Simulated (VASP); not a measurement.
Data:

```
Pd
1.0
    2.75052     0.00000     0.00000
   -1.37526     2.38202     0.00000
    0.00000     0.00000     4.59862
Pd
2
Cartesian
  1.37526   0.79401   3.44897
  0.00000   1.58802   1.14966
```

Level of theory: r2SCAN meta-GGA, VASP's PBE PAW potentials (set 64) (plane waves; VASP). Numerical set-up: 400 eV cut-off, 14×14×7 Γ-centred mesh, first-order Methfessel-Paxton smearing of 0.10 eV, potentials Pd.

The run has a spin-polarised start.

### Question
Estimate the cell moment, energy per atom (σ→0), band gap (on the k-mesh) with the smallest direct gap where there is one.

### Answer

| Quantity | Value |
|---|---|
| band gap (on the k-mesh) | none (metal, semimetal or under 0.01 eV) |
| cell moment | 0.91 μB |
| energy per atom (σ→0) | -22.927 eV/atom |

### Question
Give the moment on each site (PAW-sphere projection).

### Answer

```json
[
 {"site": "Pd1", "moment (μB)": "0.46"},
 {"site": "Pd2", "moment (μB)": "0.46"}
]
```

Total energies compare only between runs with the same potentials, cut-off and functional.

The structure comes from a computed database's Pd entry (P6_3/mmc); how it stands against other phases isn't given here. It was relaxed first. The start is the result of an earlier pass.
